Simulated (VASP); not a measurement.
A cell of HfO2 (fluorite) near equilibrium:

```yaml
crystal:
  lattice:
    - [0.00000, 2.51046, 2.51046]
    - [2.51046, 0.00000, 2.51046]
    - [2.51046, 2.51046, 0.00000]
  atoms:
    - { symbol: Hf, position: [0.00000, 0.00000, 0.00000] }
    - { symbol: O, position: [0.25000, 0.25000, 0.25000] }
    - { symbol: O, position: [0.75000, 0.75000, 0.75000] }
```

Level of theory: PBEsol GGA, VASP's PBE PAW potentials (set 64) (plane waves; VASP).

Unless said otherwise, spin-orbit coupling is left out, though it shifts the bands of the heavy elements here.

| run | ΔE (meV/atom) | σxx | σyy | σzz | largest shear component, with its sign (GPa) | largest force (eV/Å) | gap (eV) |
|---|---|---|---|---|---|---|---|
| as it is | 0.0 | -0.34 | -0.34 | -0.34 | 0.00 | 0.000 | 3.75 |
| after one change | 38.6 | -18.84 | -5.60 | -18.84 | 0.00 | 0.000 | 3.34 |
Stress is in GPa, positive when the cell is compressed; gaps are those on the k-mesh, and 0.00 means metallic.

Task: Name the change that produced these shifts.
A) shear strain γ_xz = +1.5 % with the ions relaxed
B) atom 2 (O) moved by 0.100 Å along y
C) biaxial strain of +3.0 % in the xz plane
D) atom 1 (Hf) moved by -0.025 Å along z

Result: C, biaxial strain of +3.0 % in the xz plane

The compound is HfO2 in the fluorite structure, the high-temperature cubic form, which is unstable at 0 K; the monoclinic form is the stable one.
